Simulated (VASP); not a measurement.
Level of theory: PBEsol GGA, VASP's PBE PAW potentials (set 64) (plane waves; VASP).

VASP input:

### KPOINTS
```
Automatic mesh
0
Gamma
11 11 11
0 0 0
```

### INCAR
```
SYSTEM = Al
ISMEAR = 1
GGA = PS   # PBEsol
SIGMA = 0.05   # width (eV)
LREAL = F   # projection in real space or not
NELM = 100
ALGO = Normal
EDIFF = 1E-6
ENCUT = 300   # plane-wave cut-off (eV)
LWAVE = F
ISIF = 2   # forces and stress, cell fixed
LASPH = T
PREC = Accurate
LCHARG = F
```

### POSCAR
```
Al
1
    0.0000000000     2.0497570000     2.0497570000
    2.0497570000     0.0000000000     2.0497570000
    2.0497570000     2.0497570000     0.0000000000
Al
1
Direct
  0.0000000000   0.0000000000   0.0000000000
```

POTCAR, in this order: Al (PBE.64 set). Program: vasp_std.

Output

### OUTCAR
```
 ion  position               nearest neighbor table
   1  0.000  0.000  0.000-
  LATTYP: Found a face centered cubic cell.
 ALAT       =     4.0995140000
 Subroutine PRICEL returns:
 Original cell was already a primitive cell.
 Subroutine GETGRP returns: Found 48 space group operations
The static configuration has the point symmetry O_h .
The dynamic configuration has the point symmetry O_h .
 Subroutine INISYM returns: Found 48 space group operations
 Subroutine IBZKPT returns following result:
 Found     56 irreducible k-points:

 Following reciprocal coordinates:
            Coordinates               Weight
  0.000000  0.000000  0.000000      1.000000
  0.090909  0.000000  0.000000      8.000000
  0.181818  0.000000  0.000000      8.000000
  0.272727  0.000000  0.000000      8.000000
  0.363636  0.000000  0.000000      8.000000
  0.454545  0.000000  0.000000      8.000000
  0.090909  0.090909  0.000000      6.000000
  0.181818  0.090909  0.000000     24.000000
  0.272727  0.090909  0.000000     24.000000
  0.363636  0.090909  0.000000     24.000000
  0.454545  0.090909  0.000000     24.000000
 -0.454545  0.090909  0.000000     24.000000
 -0.363636  0.090909  0.000000     24.000000
 -0.272727  0.090909  0.000000     24.000000
 -0.181818  0.090909  0.000000     24.000000
 -0.090909  0.090909  0.000000     12.000000
  0.181818  0.181818  0.000000      6.000000
  0.272727  0.181818  0.000000     24.000000
  0.363636  0.181818  0.000000     24.000000
  0.454545  0.181818  0.000000     24.000000
 -0.454545  0.181818  0.000000     24.000000
 -0.363636  0.181818  0.000000     24.000000
 -0.272727  0.181818  0.000000     24.000000
 -0.181818  0.181818  0.000000     12.000000
  0.272727  0.272727  0.000000      6.000000
...
```

### OSZICAR
```
       N       E                     dE             d eps       ncg     rms          rms(c)
DAV:   1    -0.315120805434E+01   -0.31512E+01   -0.63638E+02   725   0.187E+02
DAV:   2    -0.410340741904E+01   -0.95220E+00   -0.89815E+00   790   0.217E+01
DAV:   3    -0.410847054537E+01   -0.50631E-02   -0.50629E-02   750   0.166E+00
DAV:   4    -0.410847841254E+01   -0.78672E-05   -0.78666E-05   730   0.636E-02
DAV:   5    -0.410847844364E+01   -0.31100E-07   -0.31669E-07   755   0.316E-03    0.139E+00
DAV:   6    -0.409186450451E+01    0.16614E-01   -0.24396E-03   675   0.307E-01    0.790E-01
DAV:   7    -0.408064482562E+01    0.11220E-01   -0.66290E-03   675   0.489E-01    0.167E-01
DAV:   8    -0.408062793212E+01    0.16893E-04   -0.30870E-05   680   0.562E-02    0.781E-03
DAV:   9    -0.408062714317E+01    0.78895E-06   -0.56459E-07   650   0.485E-03
   1 F= -.40806271E+01 E0= -.40803935E+01  d E =-.700936E-03
```

OUTCAR:
```
------------------------ aborting loop because EDIFF is reached ----------------------------------------
  FORCE on cell =-STRESS in cart. coord.  units (eV):
  Direction    XX          YY          ZZ          XY          YZ          ZX
  --------------------------------------------------------------------------------------
  Total       -0.4817665     -0.4817665     -0.4817665      0.0000000      0.0000000     -0.0000000
  in kB      -44.8136238    -44.8136238    -44.8136238      0.0000000      0.0000000     -0.0000000
  external PRESSURE =     -44.8136238 kB  Pullay stress =       0.0000000 kB
  volume of cell :       17.22
      direct lattice vectors                 reciprocal lattice vectors
     0.000000000  2.049757000  2.049757000    -0.243931354  0.243931354  0.243931354
     2.049757000  0.000000000  2.049757000     0.243931354 -0.243931354  0.243931354
     2.049757000  2.049757000  0.000000000     0.243931354  0.243931354 -0.243931354
 POSITION                                       TOTAL-FORCE (eV/Angst)
 -----------------------------------------------------------------------------------
      0.00000      0.00000      0.00000         0.000000      0.000000      0.000000
 -----------------------------------------------------------------------------------
    total drift:                               -0.000000      0.000000     -0.000000
  FREE ENERGIE OF THE ION-ELECTRON SYSTEM (eV)
  ---------------------------------------------------
  free  energy   TOTEN  =        -4.0806271432 eV

  energy  without entropy=       -4.0799262069  energy(sigma->0) =       -4.08039350
```
(Selected blocks of OUTCAR.)

The structure is fcc Al from a computed database's entry, with the cell scaled on purpose. It is stretched beyond equilibrium, hence the negative pressure, and was not relaxed. The run is one of a series of settings (ISMEAR = 1, SIGMA = 0.05 against the base run), some of them coarse on purpose.
